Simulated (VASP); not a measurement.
All values below come from HSE06 screened hybrid, VASP's PBE PAW potentials (set 64) (plane waves; VASP).

Input for VASP

POSCAR:
```
Li atom
1
   12.0000000000     0.0000000000     0.0000000000
    0.0000000000    12.5000000000     0.0000000000
    0.0000000000     0.0000000000    13.0000000000
Li
1
Direct
  0.0000000000   0.0000000000   0.0000000000
```

INCAR:
```
SYSTEM  =  Li atom
PREC  =  Normal; ENCUT  =  520; LREAL  =  .FALSE.
LASPH  =  .TRUE.; ISYM  =  0
EDIFF  =  1E-6; NELM  =  200; ALGO  =  All
ISMEAR  =  0; SIGMA  =  0.01
GGA  =  PE; LHFCALC  =  .TRUE.; AEXX  =  0.25
HFSCREEN  =  0.2; PRECFOCK  =  Fast
ISPIN  =  2; MAGMOM  =  1; NUPDOWN  =  1
LWAVE  =  .FALSE.; LCHARG  =  .FALSE.; LORBIT  =  10
```

**KPOINTS**
```
Automatic mesh
0
Gamma
1 1 1
0 0 0
```

POTCAR, in this order: Li_sv (PBE.64 set). Program: vasp_gam. Read from the step before: WAVECAR.

Output of the run:

File OSZICAR:
```
       N       E                     dE             d eps       ncg     rms           ort
SDA:   1    -0.424426453283E+00   -0.42443E+00    0.00000E+00     6   0.204E-01   0.000E+00
CGA:   2    -0.426606856362E+00   -0.21804E-02   -0.21832E-02     6   0.967E-02   0.635E-05
CGA:   3    -0.428317661834E+00   -0.17108E-02   -0.17113E-02     6   0.562E-02   0.193E-04
CGA:   4    -0.429174510590E+00   -0.85685E-03   -0.85759E-03     6   0.244E-02   0.155E-04
CGA:   5    -0.429590211665E+00   -0.41570E-03   -0.41568E-03     6   0.143E-02  -0.122E-05
CGA:   6    -0.429884586663E+00   -0.29437E-03   -0.29436E-03     6   0.870E-03   0.228E-05
CGA:   7    -0.430043689891E+00   -0.15910E-03   -0.15910E-03     6   0.290E-03   0.100E-06
CGA:   8    -0.430096118294E+00   -0.52428E-04   -0.52408E-04     6   0.723E-04  -0.373E-05
CGA:   9    -0.430110141089E+00   -0.14023E-04   -0.14029E-04     6   0.230E-04  -0.566E-06
CGA:  10    -0.430115493950E+00   -0.53529E-05   -0.54016E-05     6   0.782E-05  -0.984E-06
CGA:  11    -0.430117753909E+00   -0.22600E-05   -0.23907E-05     6   0.448E-05  -0.103E-05
CGA:  12    -0.430118972940E+00   -0.12190E-05   -0.13394E-05     6   0.233E-05  -0.865E-06
CGA:  13    -0.430119575135E+00   -0.60220E-06   -0.65123E-06     6   0.978E-06  -0.386E-06
   1 F= -.43011958E+00 E0= -.43011958E+00  d E =-.527883E-54  mag=     1.0000
```

File OUTCAR:
```
------------------------ aborting loop because EDIFF is reached ----------------------------------------
  volume of cell :     1950.00
      direct lattice vectors                 reciprocal lattice vectors
    12.000000000  0.000000000  0.000000000     0.083333333  0.000000000  0.000000000
     0.000000000 12.500000000  0.000000000     0.000000000  0.080000000  0.000000000
     0.000000000  0.000000000 13.000000000     0.000000000  0.000000000  0.076923077
 POSITION                                       TOTAL-FORCE (eV/Angst)
 -----------------------------------------------------------------------------------
      0.00000      0.00000      0.00000        -0.000028      0.000037     -0.000006
 -----------------------------------------------------------------------------------
    total drift:                               -0.000028      0.000037     -0.000006
  FREE ENERGIE OF THE ION-ELECTRON SYSTEM (eV)
  ---------------------------------------------------
  free  energy   TOTEN  =        -0.4301195751 eV

  energy  without entropy=       -0.4301195751  energy(sigma->0) =       -0.43011958

  exchange ACFDT corr.  =         0.00000000  see jH, gK, PRB 81, 115126

 total charge

# of ion       s       p       d       tot
------------------------------------------
    1        2.035   0.000   0.000   2.035

 magnetization (x)

# of ion       s       p       d       tot
------------------------------------------
    1        0.053  -0.000   0.000   0.053
```
(Selected blocks of OUTCAR.)

The atom is in its ground state, 1s² 2s¹, with one unpaired electron.

The cell is a free atom in a box.
